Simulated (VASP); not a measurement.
# The (0 0 1) face of NbP2: relaxation and electronic structure

Aim: model the (0 0 1) face of NbP2 by a slab and find how far its highest filled level lies below the vacuum. The start is a computed cell from the Materials Project.

Program: VASP 6.6.1. Level of theory: PBEsol; plane waves and PAW (Nb_pv, P), in the first sound run; inputs show where later runs differ. Results are calculated unless marked as measured.

## Step 1: Set-up

The structure is monoclinic, space group C2/m (No. 12). The conventional cell has a = 8.888 Å, b = 3.304 Å, c = 7.578 Å, α = 90.00°, β = 119.07°, γ = 90.00°. Nb has 8 P at 2.59 to 2.64 Å nearest. P has 1 P at 2.19 Å and 3 Nb at 2.59 Å nearest. Nearest to P lie 5 Nb at 2.61 to 2.64 Å. Farther neighbours are not listed.

## Step 2: The bulk reference

The surface energy counts from the bulk crystal, run with the slab's cutoff and functional on a dense mesh.

Contents of INCAR:

```
SYSTEM = NbP2
PREC = Normal
ENCUT = 300
EDIFF = 1E-05
NELM = 120
ISMEAR = 0
SIGMA = 0.05
LREAL = .FALSE.
ALGO = Fast
GGA = PS
NBANDS = 27
LORBIT = 11
LWAVE = .FALSE.
LCHARG = .FALSE.
KPAR = 2
```

Contents of POSCAR:

```
NbP2
1.0
    4.4440017392     -1.6518649596      0.0000000000
    4.4440017392      1.6518649596      0.0000000000
   -3.6822424675      0.0000000000      6.6228937678
Nb P
2 4
Direct
    0.1598501900      0.1598501900      0.2011665600
    0.8401498100      0.8401498100      0.7988334400
    0.8673232800      0.8673232800      0.4736095300
    0.1326767200      0.1326767200      0.5263904700
    0.4027084300      0.4027084300      0.0984812700
    0.5972915700      0.5972915700      0.9015187300
```

Contents of KPOINTS:

```
Automatic mesh
0
Gamma
11 11 5
0 0 0
```

Potentials, in the order of the species: Nb_pv and P (PBE family, release 64).

The run is started by

```sh
> mpirun -np 2 vasp_std
```

Output:

```text
[banner, memory and clock lines left out]
running    2 mpi-ranks, on    1 nodes
 distrk:  each k-point on    1 cores,    2 groups
 distr:  one band on    1 cores,    1 groups

 POSCAR found type information on POSCAR NbP
 POSCAR found :  2 types and       6 ions
|                                                                             |
|               ----> ADVICE to this user running VASP <----                  |
|                                                                             |
|     You enforced a specific xc type in the INCAR file but a different       |
|     [... a line on the potential file left out ...]
|     I HOPE YOU KNOW WHAT YOU ARE DOING!                                     |
|                                                                             |

 LDA part: xc-table for (Slater+PW92), standard interpolation
 POSCAR, INCAR and KPOINTS ok, starting setup
 FFT: planning ... GRIDC
 FFT: planning ... GRID_SOFT
 FFT: planning ... GRID
 WAVECAR not read
 entering main loop
       N       E                     dE             d eps       ncg     rms          rms(c)
DAV:   1     0.268601604823E+03    0.26860E+03   -0.14857E+04  9448   0.102E+03
DAV:   2    -0.317373176726E+02   -0.30034E+03   -0.29364E+03 12216   0.442E+02
DAV:   3    -0.511312584082E+02   -0.19394E+02   -0.18897E+02 14096   0.931E+01
DAV:   4    -0.516350259661E+02   -0.50377E+00   -0.50063E+00 14200   0.167E+01
DAV:   5    -0.516472816880E+02   -0.12256E-01   -0.12227E-01 14368   0.246E+00    0.334E+01
RMM:   6    -0.493369145640E+02    0.23104E+01   -0.10306E+01 12841   0.209E+01    0.101E+01
RMM:   7    -0.492832140007E+02    0.53701E-01   -0.22923E+00 14295   0.726E+00    0.604E+00
RMM:   8    -0.492582256913E+02    0.24988E-01   -0.37587E-01 13402   0.368E+00    0.210E+00
RMM:   9    -0.492657790864E+02   -0.75534E-02   -0.18859E-01 13555   0.201E+00    0.806E-01
RMM:  10    -0.492664165440E+02   -0.63746E-03   -0.32718E-02 15294   0.902E-01    0.873E-01
RMM:  11    -0.492687978004E+02   -0.23813E-02   -0.15763E-02 14740   0.353E-01    0.102E+00
RMM:  12    -0.492612055756E+02    0.75922E-02   -0.16299E-02 13637   0.954E-01    0.364E-01
RMM:  13    -0.492604500671E+02    0.75551E-03   -0.74890E-03 13443   0.410E-01    0.163E-01
RMM:  14    -0.492604848212E+02   -0.34754E-04   -0.11687E-03 13772   0.173E-01    0.150E-01
RMM:  15    -0.492605332812E+02   -0.48460E-04   -0.33948E-04 13111   0.101E-01    0.152E-01
RMM:  16    -0.492605846365E+02   -0.51355E-04   -0.14384E-03 14394   0.184E-01    0.185E-01
RMM:  17    -0.492605852492E+02   -0.61272E-06   -0.31846E-04 12504   0.759E-02    0.161E-01
RMM:  18    -0.492605239506E+02    0.61299E-04   -0.56165E-05  9733   0.716E-02    0.156E-01
RMM:  19    -0.492604695379E+02    0.54413E-04   -0.38207E-05  8546   0.460E-02    0.109E-01
RMM:  20    -0.492604158212E+02    0.53717E-04   -0.80140E-05 10149   0.591E-02    0.561E-02
RMM:  21    -0.492603899259E+02    0.25895E-04   -0.14698E-04 12059   0.776E-02    0.248E-02
RMM:  22    -0.492603904823E+02   -0.55635E-06   -0.31182E-05  8443   0.347E-02
   1 F= -.49260390E+02 E0= -.49260321E+02  d E =-.138030E-03
```

The job ended after 46 s (2 MPI ranks of Intel Xeon 6975P-C (Granite Rapids), shared host; peak memory 0.49 GiB; 90 s of CPU time).

The logs omit lines about the potential files and the build; timing stands in the text.

Parts of OUTCAR (step 2):

```text
ion  position               nearest neighbor table
   1  0.160  0.160  0.201-   3 2.59   3 2.59   4 2.59   5 2.61   5 2.61   5 2.63   6 2.64   6 2.64
                             2 2.99
   2  0.840  0.840  0.799-   4 2.59   4 2.59   3 2.59   6 2.61   6 2.61   6 2.63   5 2.64   5 2.64
                             1 2.99
   3  0.867  0.867  0.474-   4 2.19   1 2.59   1 2.59   2 2.59   4 2.84   4 2.84
   4  0.133  0.133  0.526-   3 2.19   2 2.59   2 2.59   1 2.59   3 2.84   3 2.84
   5  0.403  0.403  0.098-   1 2.61   1 2.61   1 2.63   2 2.64   2 2.64   6 2.78   6 2.90   6 2.90

  LATTYP: Found a base centered monoclinic cell.
 ALAT       =     8.8880034784
 B/A-ratio  =     0.3717066411
 C/A-ratio  =     0.8525768730
 COS(beta)  =    -0.4859310145

 Subroutine GETGRP returns: Found  4 space group operations
 (whereof  4 operations were pure point group operations)

The static configuration has the point symmetry C_2h.

 Found    168 irreducible k-points:

   k-points           NKPTS =    168   k-points in BZ     NKDIM =    168   number of bands    NBANDS=     27

   dimension x,y,z NGX =    20 NGY =   20 NGZ =   32
   dimension x,y,z NGXF=    40 NGYF=   40 NGZF=   64

   ENCUT  =  300.0 eV  22.05 Ry    4.70 a.u.   6.70  6.70 10.70*2*pi/ulx,y,z

   NELECT =      42.0000    total number of electrons

 k-points in reciprocal lattice and weights: Automatic mesh
   0.00000000  0.00000000  0.00000000       0.002
   0.09090909 -0.00000000  0.00000000       0.007
   0.18181818  0.00000000  0.00000000       0.007
   0.27272727  0.00000000  0.00000000       0.007
   0.36363636 -0.00000000  0.00000000       0.007
   0.45454545 -0.00000000  0.00000000       0.007
   0.09090909  0.09090909  0.00000000       0.003
   0.18181818  0.09090909  0.00000000       0.007
   0.27272727  0.09090909  0.00000000       0.007
[...]
-0.09090909 -0.18181818  0.40000000       0.007
  -0.09090909 -0.09090909  0.40000000       0.003

 average (electrostatic) potential at core
       1 -33.2959       2 -33.2959       3 -81.3766       4 -81.3766       5 -81.2449
       6 -81.2449

 E-fermi :   7.1014

 k-point     1 :       0.0000    0.0000    0.0000
  band No.  band energies     occupation
    ...
     17       5.0975      2.00000
     18       5.1599      2.00000
     19       5.9889      2.00000
     20       6.2120      2.00000
     21       6.8410      2.00000
     22       7.7076      0.00000
     23       8.3320      0.00000
     24       8.6423      0.00000
     25       9.8373      0.00000
     26      10.7008      0.00000
    ...

 k-point     2 :       0.0909   -0.0000    0.0000
  band No.  band energies     occupation
    ...
     17       5.0835      2.00000
     18       5.1906      2.00000
     19       5.7650      2.00000
     20       5.9402      2.00000
     21       6.8254      2.00000
     22       7.8468      0.00000
     23       8.4417      0.00000
     24       8.7128      0.00000
     25       9.8177      0.00000
     26      10.4946      0.00000
    ...

 k-point     3 :       0.1818    0.0000    0.0000
  band No.  band energies     occupation
    ...
     17       4.8810      2.00000
     18       5.1298      2.00000
     19       5.3392      2.00000
     20       5.7516      2.00000
     21       6.6416      2.00000
     22       7.9633      0.00000
     23       8.2365      0.00000
     24       9.1731      0.00000
     25       9.7598      0.00000
     26      10.5948      0.00000
    ...

  Total       -2.3884242     -3.5385608     -2.9110879      0.0000000      0.0000000      0.1344947
  in kB      -39.3545996    -58.3056585    -47.9666464      0.0000000      0.0000000      2.2160996
  external PRESSURE =     -48.5423015 kB  Pullay stress =       0.0000000 kB

  energy-cutoff  :      300.00
  volume of cell :       97.24
      direct lattice vectors                 reciprocal lattice vectors
     4.444001739 -1.651864960  0.000000000     0.112511207 -0.302688181  0.062554762
     4.444001739  1.651864960  0.000000000     0.112511207  0.302688181  0.062554762
    -3.682242468  0.000000000  6.622893768     0.000000000  0.000000000  0.150991400

 POSITION                                       TOTAL-FORCE (eV/Angst)
 -----------------------------------------------------------------------------------
      0.68000      0.00000      1.33230        -0.013087      0.000000     -0.066299
      4.52576      0.00000      5.29059         0.013087      0.000000      0.066299
      5.96483      0.00000      3.13667        -0.249307      0.000000     -0.008362
     -0.75907      0.00000      3.48623         0.249307      0.000000      0.008362
      3.21664      0.00000      0.65223        -0.034194      0.000000      0.033479
      1.98912      0.00000      5.97066         0.034194      0.000000     -0.033479
 -----------------------------------------------------------------------------------
    total drift:                               -0.000000     -0.000000      0.000000

  FREE ENERGIE OF THE ION-ELECTRON SYSTEM (eV)
  ---------------------------------------------------
  free  energy   TOTEN  =       -49.2603904823 eV

  energy  without entropy=      -49.2602524519  energy(sigma->0) =      -49.26032147

 total charge
# of ion       s       p       d       tot
------------------------------------------
    1        0.345   6.397   3.096   9.837
    2        0.345   6.397   3.096   9.837
    3        1.041   1.422   0.000   2.463
    4        1.041   1.422   0.000   2.463
    5        1.040   1.423   0.000   2.463
    6        1.040   1.423   0.000   2.463
--------------------------------------------------
tot          4.851  18.483   6.192  29.526

[... 3 further parts left out ...]
```

The gap is read on the k-mesh alone, so it is an upper bound where the band edges lie off the mesh. The PAW data sets were made with PBE, which is usual practice but a small mismatch for other functionals.

Numbers from this step:

```
electronic cycles                               : 22
electrons                                       : 42
free energy (TOTEN)                             : -49.26 eV
energy at zero smearing                         : -49.26 eV
Fermi energy                                    : 7.101 eV
labelled metallic, from the levels on this mesh : no
gap on the k-mesh                               : 0.1199 eV
least direct gap on the k-mesh                  : 0.2925 eV
```

Force by atom:

```csv
atom,x (eV/Å),y (eV/Å),z (eV/Å),size
Nb1,-0.013,0.000,-0.066,0.068
Nb2,0.013,0.000,0.066,0.068
P3,-0.249,0.000,-0.008,0.249
P4,0.249,0.000,0.008,0.249
P5,-0.034,0.000,0.033,0.048
P6,0.034,0.000,-0.033,0.048
```

The bulk cell was not relaxed and keeps forces of up to 0.25 eV/Å. A relaxed slab gains this strain too, so surface energies counted from it come out too low.

Energy at zero smearing: -49.26032 eV.

## Step 3: Relaxing the slab

This step: PBEsol; plane waves and PAW (P, Nb_pv) (VASP 6.6.1).

System of this step: NbP2. The cell holds 12 atoms: 8 P and 4 Nb. Cell: a = 3.304 Å, b = 4.741 Å, c = 26.441 Å, α = 90.0°, β = 90.0°, γ = 110.4°. It derives from NbP2. The (0 0 1) slab of NbP2, cut from the database cell. Vacuum lies along c.

The free atoms relax, while those held by selective dynamics keep their cut positions.

Changes to INCAR since step 2:

```diff
@@ -10,3 +10,3 @@
 GGA = PS
-NBANDS = 27
+NBANDS = 54
 LORBIT = 11
@@ -15 +15,10 @@
 KPAR = 2
+IBRION = 2
+NSW = 40
+ISIF = 2
+EDIFFG = -0.03
+POTIM = 0.4
+MAXMIX = 40
+IDIPOL = 3
+LDIPOL = .TRUE.
+DIPOL = 0.5 0.5 0.499
```

Contents of POSCAR:

```
NbP2
1.0
    3.3037299192      0.0000000000      0.0000000000
   -1.6518649596      4.4440017392      0.0000000000
    0.0000000000      0.0000000000     26.4414266875
P Nb
8 4
Selective dynamics
Direct
    0.3288900900      0.6577801800      0.2836458100  F F F
    0.0854034500      0.1708069100      0.2968660800  F F F
    0.7762018200      0.5524036400      0.3908260100  F F F
    0.0523852700      0.1047705400      0.4401600300  F F F
    0.7431836400      0.4863672700      0.5341199600  T T T
    0.4996970000      0.9993940000      0.5473402200  T T T
    0.1904953700      0.3809907300      0.6413001500  T T T
    0.4666788100      0.9333576300      0.6906341800  T T T
    0.4908017300      0.9816034600      0.3651060000  F F F
    0.3377853600      0.6755707200      0.4658800400  F F F
    0.9050952700      0.8101905400      0.6155801400  T T T
    0.7520789100      0.5041578100      0.7163541900  T T T
```

Contents of KPOINTS:

```
Automatic mesh
0
Gamma
5 5 1
0 0 0
```

Potentials, in the order of the species: P and Nb_pv (PBE family, release 64).

The run is started by

```sh
> mpirun -np 2 vasp_std
```

Output:

```text
[banner, memory and clock lines left out]
running    2 mpi-ranks, on    1 nodes
[...]
[... a notice as in an earlier step ...]

 LDA part: xc-table for (Slater+PW92), standard interpolation
 POSCAR, INCAR and KPOINTS ok, starting setup
[...]
entering main loop
       N       E                     dE             d eps       ncg     rms          rms(c)
DAV:   1     0.553275268408E+03    0.55328E+03   -0.30174E+04  1172   0.902E+02
DAV:   2    -0.501133728894E+02   -0.60339E+03   -0.58278E+03  1356   0.433E+02
DAV:   3    -0.986141049200E+02   -0.48501E+02   -0.47249E+02  1512   0.112E+02
DAV:   4    -0.100421560408E+03   -0.18075E+01   -0.17786E+01  1592   0.215E+01
[...]
RMM:  31    -0.935865595374E+02   -0.14102E-04   -0.16547E-05   604   0.171E-02    0.408E-03
RMM:  32    -0.935865775345E+02   -0.17997E-04   -0.10465E-05   535   0.918E-03    0.231E-03
RMM:  33    -0.935865846161E+02   -0.70816E-05   -0.53683E-06   500   0.104E-02
   1 F= -.93586585E+02 E0= -.93581546E+02  d E =-.935866E+02
[... from here on, the cycles between the ionic steps are left out ...]
   2 F= -.93709458E+02 E0= -.93705366E+02  d E =-.122874E+00
   4 F= -.93736678E+02 E0= -.93733141E+02  d E =-.150094E+00
   7 F= -.93772767E+02 E0= -.93768237E+02  d E =-.144558E-01
  10 F= -.93785746E+02 E0= -.93781073E+02  d E =-.274349E-01
  13 F= -.93816854E+02 E0= -.93812246E+02  d E =-.844431E-02
  16 F= -.93775631E+02 E0= -.93766461E+02  d E =0.327784E-01
  19 F= -.93891428E+02 E0= -.93884437E+02  d E =-.417917E-02
  22 F= -.93926427E+02 E0= -.93914642E+02  d E =-.193231E-01
  25 F= -.94074556E+02 E0= -.94067378E+02  d E =-.555565E-01
  28 F= -.94298144E+02 E0= -.94293933E+02  d E =-.279144E+00
  31 F= -.94431617E+02 E0= -.94426752E+02  d E =-.212296E-01
  34 F= -.94462936E+02 E0= -.94458446E+02  d E =-.265033E-01
  37 F= -.94478445E+02 E0= -.94473941E+02  d E =-.108911E-01
  39 F= -.94479321E+02 E0= -.94474259E+02  d E =-.117676E-01
  40 F= -.94495018E+02 E0= -.94490293E+02  d E =-.274640E-01
[...]
```

Run time: 7.2 min. Hardware: 2 MPI ranks; peak memory 0.45 GiB.

OUTCAR, selected parts (step 3):

```text
 dipolmoment           0.000000      0.000000     -0.142949 electrons x Angstroem

 k-point     1 :       0.0000    0.0000    0.0000
  band No.  band energies     occupation
    ...
     37       0.0682      2.00000
     38       0.2525      2.00000
     39       0.3692      2.00000
     40       0.6642      2.00000
     41       0.7444      2.00000
     42       1.3043      0.16292
     43       1.4469      0.00000
     44       1.6609      0.00000
     45       2.1742      0.00000
     46       2.5798      0.00000
    ...

  Total       -5.8677272     -7.5789350     -0.8976774      0.0000000     -2.0416932      0.0000000
  in kB      -24.2168057    -31.2791630     -3.7048209      0.0000000     -8.4263099      0.0000000
  external PRESSURE =     -19.7335965 kB  Pullay stress =       0.0000000 kB

 POSITION                                       TOTAL-FORCE (eV/Angst)
 -----------------------------------------------------------------------------------
      0.00000      2.92318      7.50000         0.000000      0.608404     -0.670767
     -0.00000      0.75907      7.84956        -0.000000     -0.677467      1.018340
      1.65186      2.45488     10.33400         0.000000     -0.233011      0.063994
      0.00000      0.46560     11.63846        -0.000000      0.183238      0.050291
      1.65186      2.30939     14.09907         0.000000     -0.319602      0.039108
      1.65186      0.09797     14.39730         0.000000     -0.124455      0.188911
      0.00000      1.83152     16.44791         0.000000      0.176352     -0.274085
     -0.00000      3.36934     18.42778        -0.000000     -0.155925      0.058624
      0.00000      4.36225      9.65392        -0.000000      0.145718     -0.164590
     -0.00000      3.00224     12.31853         0.000000      0.611688     -0.515949
      1.65186      3.82243     16.24438         0.000000     -0.085351      0.034855
      1.65186      1.38371     18.18300         0.000000     -0.129589      0.171267
 -----------------------------------------------------------------------------------
    total drift:                                0.000086     -0.013498      0.003730

  FREE ENERGIE OF THE ION-ELECTRON SYSTEM (eV)
  ---------------------------------------------------
  free  energy   TOTEN  =       -94.4950177696 eV

  energy  without entropy=      -94.4855673917  energy(sigma->0) =      -94.49029258

 vacuum level on the upper side and lower side of the slab         5.145         6.905

[... 19 further parts left out ...]
[key lines of the parts left out:]
E-fermi :   1.2550
```

The steps of the relaxation (22 of 40):

```csv
step,energy less that of the first step (eV),largest force (eV/Å)
1,0.0000,1.8147
3,-0.1498,0.5200
5,-0.1669,0.3912
7,-0.1862,0.3209
8,-0.1974,0.2021
10,-0.1992,0.2958
12,-0.2218,0.5081
14,-0.2527,0.2457
16,-0.1890,2.1351
18,-0.3007,1.0358
20,-0.3147,1.1559
21,-0.3205,1.3564
23,-0.3880,1.0155
25,-0.4880,1.1083
27,-0.6933,1.1324
29,-0.7961,0.5696
31,-0.8450,0.2830
33,-0.8667,0.2601
34,-0.8764,0.3137
36,-0.8810,0.4136
38,-0.9065,0.2592
40,-0.9084,0.3259
```

The atoms that moved most (Å):

```csv
atom,dx,dy,dz,length
Nb12,0.000,-0.857,-0.758,1.144
P8,0.000,-0.778,0.166,0.796
P7,0.000,0.138,-0.509,0.527
Nb11,0.000,0.222,-0.032,0.224
P5,0.000,0.148,-0.024,0.150
P6,0.000,0.101,-0.075,0.126
```

The relaxed structure:

```
P Nb
1.0
     3.30373    0.00000    0.00000
    -1.65186    4.44400    0.00000
     0.00000    0.00000   26.44143
P Nb
8 4
Cartesian
  0.0000 2.9232 7.5000
  0.0000 0.7591 7.8496
  1.6519 2.4549 10.3340
  0.0000 0.4656 11.6385
  1.6519 2.3094 14.0991
  0.0000 4.5420 14.3973
  0.0000 1.8315 16.4479
  0.0000 3.3693 18.4278
  0.0000 4.3622 9.6539
  0.0000 3.0022 12.3185
  1.6519 3.8224 16.2444
  1.6519 1.3837 18.1830
```

The run used up its steps with a largest force of 0.33 eV/Å at its last finished step, so it is continued.

(Part 1 of 5 ends here.)

[Lines on the potential files, build, host, timing and source positions are cut from VASP's logs without a mark.]

[Logs are printed without paths, hosts, clocks, repeated set-up lines and the standing remarks that a program may print on its own settings, such as how far it seeks lower states.]

[Hosts, paths, dates, database ids (printed as entryN), source tags and the programs' standing remarks are cut or masked in the printed files.]

[In band tables of VASP the shares of atoms and orbitals are scaled to a sum of 1 inside the atoms' spheres.]

[Runs that stopped without an error message from VASP are left out.]
